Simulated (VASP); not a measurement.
Input for VASP

File KPOINTS:
```
Automatic mesh
0
Monkhorst-Pack
9 8 3
0 0 0
```

File POSCAR:
```
MgB2
1
    1.5450000000    -2.6760180000     0.0000000000
    1.5450000000     2.6760180000     0.0000000000
    0.0000000000     0.0000000000     3.5200000000
Mg B
1 2
Direct
  0.0000000000   0.0000000000   0.0000000000
  0.3333330000   0.6666670000   0.5000000000
  0.6666670000   0.3333330000   0.5000000000
```

### INCAR
```
SYSTEM = MgB2
PREC = Accurate
ENCUT = 520
EDIFF = 1E-6
NELM = 100
ALGO = Normal
LREAL = .FALSE.
LASPH = .TRUE.
ISMEAR = 1
SIGMA = 0.1
GGA = PE
LWAVE = .FALSE.
LCHARG = .FALSE.
ISIF = 2
```

POTCAR, in this order: Mg B (PBE.64 set). Program: vasp_std.

What VASP printed:

standard output:
```
 POSCAR found type information on POSCAR MgB
 POSCAR found :  2 types and       3 ions
 Reading from existing POTCAR
 Reading from existing POTCAR
 LDA part: xc-table for (Slater+PW92), standard interpolation

 -----------------------------------------------------------------------------
|                                                                             |
|           W    W    AA    RRRRR   N    N  II  N    N   GGGG   !!!           |
|           W    W   A  A   R    R  NN   N  II  NN   N  G    G  !!!           |
|           W    W  A    A  R    R  N N  N  II  N N  N  G       !!!           |
|           W WW W  AAAAAA  RRRRR   N  N N  II  N  N N  G  GGG   !            |
|           WW  WW  A    A  R   R   N   NN  II  N   NN  G    G                |
|           W    W  A    A  R    R  N    N  II  N    N   GGGG   !!!           |
|                                                                             |
|     Your reciprocal lattice and k-lattice belong to different lattice       |
|     classes:                                                                |
|                                                                             |
|        The reciprocal lattice is hexagonal,                                 |
|        whereas your k-lattice is simple monoclinic.                         |
|                                                                             |
|     Results are often still useful ...                                      |
|                                                                             |
 -----------------------------------------------------------------------------

 POSCAR, INCAR and KPOINTS ok, starting setup
 WAVECAR not read
 entering main loop
       N       E                     dE             d eps       ncg     rms          rms(c)
DAV:   1     0.709804732613E+01    0.70980E+01   -0.39049E+03  1264   0.834E+02
DAV:   2    -0.166322569098E+02   -0.23730E+02   -0.22290E+02  1744   0.110E+02
DAV:   3    -0.169130655737E+02   -0.28081E+00   -0.27869E+00  1424   0.149E+01
DAV:   4    -0.169135946554E+02   -0.52908E-03   -0.52900E-03  1832   0.558E-01
DAV:   5    -0.169135950813E+02   -0.42590E-06   -0.42520E-06  1456   0.934E-03    0.520E+00
DAV:   6    -0.154835210493E+02    0.14301E+01   -0.23513E+00  1312   0.845E+00    0.255E+00
DAV:   7    -0.152383787610E+02    0.24514E+00   -0.13542E+00  1400   0.630E+00    0.808E-01
DAV:   8    -0.152367180756E+02    0.16607E-02   -0.15805E-01  1288   0.246E+00    0.493E-01
DAV:   9    -0.152268629822E+02    0.98551E-02   -0.28232E-02  1280   0.956E-01    0.827E-02
DAV:  10    -0.152267016630E+02    0.16132E-03   -0.91330E-04  1672   0.223E-01    0.309E-02
DAV:  11    -0.152266877557E+02    0.13907E-04   -0.36448E-05  1472   0.427E-02    0.829E-03
DAV:  12    -0.152266838811E+02    0.38746E-05   -0.31222E-05  1408   0.315E-02    0.329E-03
DAV:  13    -0.152266834311E+02    0.44995E-06   -0.20663E-06  1152   0.938E-03
   1 F= -.15226683E+02 E0= -.15226483E+02  d E =-.600358E-03
```

**OUTCAR**
```
------------------------ aborting loop because EDIFF is reached ----------------------------------------
  FORCE on cell =-STRESS in cart. coord.  units (eV):
  Direction    XX          YY          ZZ          XY          YZ          ZX
  --------------------------------------------------------------------------------------
  Total       -0.3013640     -0.3013639     -0.2546260      0.0000000     -0.0000000     -0.0000000
  in kB      -16.5886776    -16.5886714    -14.0159696      0.0000000     -0.0000000     -0.0000000
  external PRESSURE =     -15.7311062 kB  Pullay stress =       0.0000000 kB
  volume of cell :       29.11
      direct lattice vectors                 reciprocal lattice vectors
     1.545000000 -2.676018000  0.000000000     0.323624595 -0.186844782  0.000000000
     1.545000000  2.676018000  0.000000000     0.323624595  0.186844782  0.000000000
     0.000000000  0.000000000  3.520000000     0.000000000  0.000000000  0.284090909
 POSITION                                       TOTAL-FORCE (eV/Angst)
 -----------------------------------------------------------------------------------
      0.00000      0.00000      0.00000        -0.000000      0.000000      0.000000
      1.54500      0.89201      1.76000         0.000000     -0.000000      0.000000
      1.54500     -0.89201      1.76000         0.000000      0.000000      0.000000
 -----------------------------------------------------------------------------------
    total drift:                                0.000000     -0.000000      0.000000
  FREE ENERGIE OF THE ION-ELECTRON SYSTEM (eV)
  ---------------------------------------------------
  free  energy   TOTEN  =       -15.2266834311 eV

  energy  without entropy=      -15.2260830736  energy(sigma->0) =      -15.22648331
```
(Selected blocks of OUTCAR.)

### Question
Read input and log: which fault does this run have?
(A) the mesh has unequal divisions along equivalent axes and breaks the lattice's symmetry
(B) LEPSILON was set for a metal
(C) NBANDS is too small to hold all electrons
(D) the lattice vectors form a left-handed set

### Answer
A, the mesh has unequal divisions along equivalent axes and breaks the lattice's symmetry. The run ends without an error. Against the sound run, the energy per atom (σ→0) increases by 0.032 eV/atom; the pressure increases by 0.10 GPa. These shifts don't come from the unequal divisions alone: the faulty mesh also has only 3 divisions along c, against 7 in the sound run, and isn't centred on Gamma.

To mend it, correct KPOINTS.
KPOINTS:
```
Automatic mesh
0
Gamma
9 9 7
0 0 0
```
The mended run (PBE GGA, plane waves, VASP's PBE PAW potentials (set 64)) converges, and its OSZICAR ends with
```
   1 F= -.15322904E+02 E0= -.15322774E+02  d E =-.390071E-03
```

The compound is MgB2 in the AlB2 type structure. The cell was not relaxed at this level.
